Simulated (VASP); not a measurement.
Slab: Ni5C2, a slab with vacuum.

```
CELL_PARAMETERS angstrom
2.49200 0.00000 0.00000
-1.24600 2.15814 0.00000
0.00000 0.00000 24.13600
ATOMIC_POSITIONS crystal
Ni 0.00000 0.00000 0.26931
Ni 0.33333 0.66667 0.35358
Ni 0.66667 0.33333 0.43785
Ni 0.00000 0.00000 0.52212
Ni 0.33333 0.66667 0.60640
C 0.33333 0.66667 0.73069
C 0.66667 0.33333 0.73069
```

The cell was built by a generator and needn't be a form met in nature.

Base run:

| Item | Value |
| --- | --- |
| Program | VASP 6.6.1 |
| Functional | optB88-vdW |
| Potentials or basis | VASP PAW PBE potentials, release 64 (Ni, C) |
| Cutoff | 520 eV |
| k mesh | 12 × 12 × 1 |
| Occupations | fermi-dirac, width 0.05 eV |
| Spin | collinear spin, ferromagnetic start |
| Starting moments | [1.0, 1.0, 1.0, 1.0, 1.0, 0.0, 0.0] μB |

Its results: band gap on the k mesh none (metal or under the smearing width); net moment 3.28 μB per cell; site moments Ni +0.66, +0.68, +0.65; C -0.00, +0.01 μB; largest force 0.218 eV/Å.

After a change of settings the same cell gave: band gap on the k mesh none (metal or under the smearing width); net moment 3.17 μB per cell; site moments Ni +0.64, +0.65, +0.63, +0.66; C -0.00, +0.01 μB; largest force 0.335 eV/Å. Which change was it?
A. functional from optB88-vdW to optB86b-vdW
B. functional from optB88-vdW to vdW-DF2
C. functional from optB88-vdW to rev-vdW-DF2

B.

Caveats: the PAW data sets were made with another functional, which shifts forces and pressure a little.

Wall times with 7 atoms in the input: rev-vdW-DF2 single point, 9.3 min; vdW-DF2 single point, 10 min; vdW-DF single point, 10 min; optB86b-vdW single point, 10 min; optB88-vdW single point, 11 min. They ran on one MPI rank of AMD EPYC 9R45 (Zen 5). Launch command: `mpirun -np 1 vasp_std > vasp.out`. This isn't a like-for-like benchmark. The hosts were shared, so the times are rough.
